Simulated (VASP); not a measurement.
Calculation: PBE GGA, VASP's PBE PAW potentials (set 64) (plane waves; VASP).

The input files of a VASP run:

**INCAR**
```
# general
SYSTEM   =  SnS2 monolayer
PREC     =  Normal
ENCUT    =  400
LREAL    =  .FALSE.   # projection in real space or not
LASPH    =  .TRUE.   # aspherical one-centre terms

# electronic loop
EDIFF    =  1E-6   # SCF stop (eV)
NELM     =  100
NELMIN   =  4
ALGO     =  Normal   # blocked Davidson
LMAXMIX  =  4   # l cut-off of mixed one-centre charges

# smearing
ISMEAR   =  0   # Gaussian
SIGMA    =  0.05   # width (eV)

# functional
GGA      =  PE   # PBE

# output
LWAVE    =  .TRUE.
LCHARG   =  .FALSE.
LORBIT   =  11   # lm-projected
LVHAR    =  .TRUE.
```

POSCAR:
```
SnS2 monolayer
42.5487820
  0.0869679862   0.0000000000   0.0000000000
 -0.0434839931   0.0753164897   0.0000000000
  0.0000000000   0.0000000000   0.5000000004
S Sn
2 1
Cart
  0.0434840366   0.0251054714   0.2152815175
 -0.0000000435   0.0502110182   0.2847184829
  0.0000000000   0.0000000000   0.2500000002
```

KPOINTS:
```
Automatic mesh
0
Gamma
12 12 1
0 0 0
```

POTCAR, in this order: S Sn_d (PBE.64 set). Program: vasp_std. Read from the step before: WAVECAR.

**Question.** What does the run give for the energy per atom (σ→0)?

**Answer.** 
```yaml
energy per atom (σ→0): -4.405 eV/atom
```

### OSZICAR
```
       N       E                     dE             d eps       ncg     rms          rms(c)
DAV:   1    -0.132139817528E+02   -0.13214E+02   -0.10860E-04   691   0.124E-01    0.489E-04
DAV:   2    -0.132139817539E+02   -0.10796E-08   -0.46873E-08   726   0.257E-03    0.216E-04
DAV:   3    -0.132139817595E+02   -0.56107E-08   -0.10251E-08   539   0.115E-03    0.177E-04
DAV:   4    -0.132139817650E+02   -0.54843E-08   -0.38053E-09   386   0.688E-04
   1 F= -.13213982E+02 E0= -.13213982E+02  d E =-.168816E-18
```

The cell is a sheet with vacuum, built from SnS2 (1T layered).
